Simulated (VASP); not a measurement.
# PrC (Pm-3m) in VASP: notebook, part 2 of 2

VASP 6.6.1. Earlier steps stand in the parts before.

## Step 3: Single point, PBEsol, collinear spin, typed start

This run uses another cell than the first one, of 12.41 Å³/atom, 0.915 times its volume.

INCAR

```
SYSTEM = PrC
PREC     = Accurate       ! precision mode
ENCUT    = 520            ! plane-wave cutoff, eV
EDIFF    = 1E-6           ! SCF threshold, eV
ISMEAR   = 0              ! smearing method
SIGMA    = 0.05           ! smearing width, eV
LREAL    = .FALSE.        ! projectors in reciprocal space
LASPH    = .TRUE.         ! aspherical terms in the spheres
NELM     = 150            ! most SCF steps
ALGO     = Normal         ! electronic algorithm
ISIF     = 2              ! what is computed and relaxed
LWAVE    = .FALSE.        ! write WAVECAR
LCHARG   = .TRUE.         ! write CHGCAR
ISPIN    = 2              ! spin polarisation
MAGMOM   = 1 0            ! initial moments
LORBIT   = 11             ! projections on sites
LMAXMIX  = 6              ! l up to which the mixer works
GGA      = PS             ! functional
LELF     = .TRUE.         ! ELF
LVHAR    = .TRUE.       
NBANDS   = 20             ! bands
```

KPOINTS

```
regular mesh
0
G
  10 10 10
  0 0 0
```

POSCAR

```
PrC
1.0
    2.9167158249      0.0000000000      0.0000000000
    0.0000000000      2.9167158249      0.0000000000
    0.0000000000      0.0000000000      2.9167158249
Pr C
1 1
Direct
    0.0000000000      0.0000000000      0.0000000000
    0.5000000000      0.5000000000      0.5000000000
```

Potentials or basis: VASP PAW PBE potentials, release 64 (Pr, C).

The run is started by

```bash
> cat potpaw_PBE.64/Pr/POTCAR potpaw_PBE.64/C/POTCAR > POTCAR
> mpirun -np 1 vasp_std > vasp.out
```

OUTCAR:

```text
SYSTEM = PrC
   PREC = Accurate
   ENCUT = 520
   EDIFF = 1E-6
   ISMEAR = 0
   LREAL = .FALSE.
   LASPH = .TRUE.
   NELM = 150
   ISIF = 2
   ISPIN = 2
   LORBIT = 11
   GGA = PS

 ion  position               nearest neighbor table
   1  0.000  0.000  0.000-   2 2.53   2 2.53   2 2.53   2 2.53   2 2.53   2 2.53   2 2.53   2 2.53

   2  0.500  0.500  0.500-   1 2.53   1 2.53   1 2.53   1 2.53   1 2.53   1 2.53   1 2.53   1 2.53

  LATTYP: Found a simple cubic cell.
 ALAT       =     2.9167158249

  Lattice vectors:

 A1 = (   2.9167158249,   0.0000000000,   0.0000000000)
 A2 = (   0.0000000000,   2.9167158249,   0.0000000000)
 A3 = (   0.0000000000,   0.0000000000,   2.9167158249)

Analysis of symmetry for initial positions (statically):
=====================================================================
 Subroutine PRICEL returns:
 Original cell was already a primitive cell.

 Routine SETGRP: Setting up the symmetry group for a
 simple cubic supercell.

 Subroutine GETGRP returns: Found 48 space group operations
 (whereof 48 operations were pure point group operations)
 out of a pool of 48 trial point group operations.

The static configuration has the point symmetry O_h .

Analysis of symmetry for dynamics (positions and initial velocities):
=====================================================================
 Subroutine PRICEL returns:
 Original cell was already a primitive cell.

 Routine SETGRP: Setting up the symmetry group for a
 simple cubic supercell.

 Subroutine GETGRP returns: Found 48 space group operations
 (whereof 48 operations were pure point group operations)
 out of a pool of 48 trial point group operations.

The dynamic configuration has the point symmetry O_h .

Analysis of structural, dynamic, and magnetic symmetry:
=====================================================================
[... 156 lines left out ...]
  ext. energy  EPLUGINS =         0.00000000
  ---------------------------------------------------
  free energy    TOTEN  =       -15.09855439 eV

  energy without entropy =      -15.09473367  energy(sigma->0) =      -15.09664403

 E-fermi :  10.6591     XC(G=0): -13.3226

 val. band max:       10.6517423937   @ k =   0.4000   0.2000   0.0000
 cond. band min:      10.6595555035   @ k =   0.3000   0.2000   0.2000
 fundamental gap:      0.0078131097
 Fermi energy:        10.6590558105

 spin component 1

 k-point     1 :       0.0000    0.0000    0.0000
  band No.  band energies     occupation
      1     -25.4715      1.00000
      2      -5.4813      1.00000
      3      -5.4813      1.00000
      4      -5.4813      1.00000
      5       0.0662      1.00000
      6       9.0359      1.00000
[... 541 lines left out ...]
     19      20.3448      0.00000
     20      20.7555      0.00000

 [... further k-points ...]

 spin component 2

 k-point     1 :       0.0000    0.0000    0.0000
  band No.  band energies     occupation
      1     -25.4694      1.00000
      2      -5.4797      1.00000
      3      -5.4797      1.00000
      4      -5.4797      1.00000
      5       0.0653      1.00000
      6       9.0374      1.00000
[... 541 lines left out ...]
     19      20.3448      0.00000
     20      20.7561      0.00000

 [... further k-points ...]

------------------------ aborting loop because EDIFF is reached ----------------------------------------

  FORCE on cell =-STRESS in cart. coord.  units (eV):
  Direction    XX          YY          ZZ          XY          YZ          ZX
  --------------------------------------------------------------------------------------
  -------------------------------------------------------------------------------------
  Total        1.8006254      1.8006254      1.8006254     -0.0000000     -0.0000000     -0.0000000
  in kB      116.2656980    116.2656980    116.2656980     -0.0000000     -0.0000000     -0.0000000
  external PRESSURE =     116.2656980 kB  Pullay stress =       0.0000000 kB

 VOLUME and BASIS-vectors are now :
 -----------------------------------------------------------------------------
  energy-cutoff  :      520.00
  volume of cell :       24.81
      direct lattice vectors                 reciprocal lattice vectors
     2.916715825  0.000000000  0.000000000     0.342851364  0.000000000  0.000000000
     0.000000000  2.916715825  0.000000000     0.000000000  0.342851364  0.000000000
     0.000000000  0.000000000  2.916715825     0.000000000  0.000000000  0.342851364

 POSITION                                       TOTAL-FORCE (eV/Angst)
 -----------------------------------------------------------------------------------
      0.00000      0.00000      0.00000         0.000000      0.000000      0.000000
      1.45836      1.45836      1.45836         0.000000      0.000000      0.000000
 -----------------------------------------------------------------------------------
    total drift:                                0.000000      0.000000      0.000000

  FREE ENERGIE OF THE ION-ELECTRON SYSTEM (eV)
  ---------------------------------------------------
  free  energy   TOTEN  =       -15.0985543930 eV

  energy  without entropy=      -15.0947336728  energy(sigma->0) =      -15.09664403

 total charge

# of ion       s       p       d       f       tot
--------------------------------------------------
    1        1.962   5.291   0.922   2.036  10.211
    2        0.903   1.405   0.000   0.000   2.309
--------------------------------------------------
tot          2.866   6.697   0.922   2.036  12.520

 magnetization (x)

# of ion       s       p       d       f       tot
--------------------------------------------------
    1       -0.000  -0.000   0.000   0.005   0.005
    2       -0.000  -0.001   0.000   0.000  -0.001
--------------------------------------------------
tot         -0.000  -0.001   0.000   0.005   0.004
```

Wall time 96 s (1 thread of Intel Xeon Platinum 8259CL at 2.50GHz (Skylake/Cascade Lake), shared host); peak memory 0.19 GiB.

What came out:

* Free energy: -15.0986 eV
* Pressure: 11.6 GPa
* Band gap on the k mesh: none (metal or under the smearing width)
* Net moment: 0.00 μB per cell
* Valence electrons inside the program's atomic spheres: Pr 10.21; C 2.31

Levels at points of the mesh, in eV from the Fermi level:
Spin up:
```tsv
k point	band 5	band 6	band 7	band 8	band 9	band 10	band 11	band 12
(0.00, 0.00, 0.00)	-10.59	-1.62	-1.62	-0.28	-0.28	-0.28	0.19	0.19
(0.50, 0.00, 0.00)	-7.13	-4.24	-1.12	-1.12	-0.45	-0.08	0.20	0.34
(0.50, 0.50, 0.00)	-10.54	-1.58	-1.58	-0.99	0.46	0.46	0.85	0.93
(0.50, 0.50, 0.50)	-8.15	-5.86	-5.86	-5.86	0.33	0.33	0.33	0.75
```
Spin down:
| k point | band 6 | band 7 | band 8 | band 9 | band 10 | band 11 |
| --- | --- | --- | --- | --- | --- | --- |
| (0.00, 0.00, 0.00) | -1.62 | -1.62 | -0.28 | -0.28 | -0.28 | 0.19 |
| (0.50, 0.00, 0.00) | -4.24 | -1.12 | -1.12 | -0.45 | -0.07 | 0.20 |
| (0.50, 0.50, 0.00) | -1.58 | -1.58 | -0.99 | 0.46 | 0.46 | 0.85 |
| (0.50, 0.50, 0.50) | -5.86 | -5.86 | -5.86 | 0.34 | 0.34 | 0.34 |

Caveat: the magnetic or orbital state may not be the lowest; the PAW data sets were made with another functional, which shifts forces and pressure a little; spin-orbit coupling is left out, which moves the levels of the heavy elements; without U or exact exchange the f levels are misplaced, which can close gaps and shift moments and volumes.
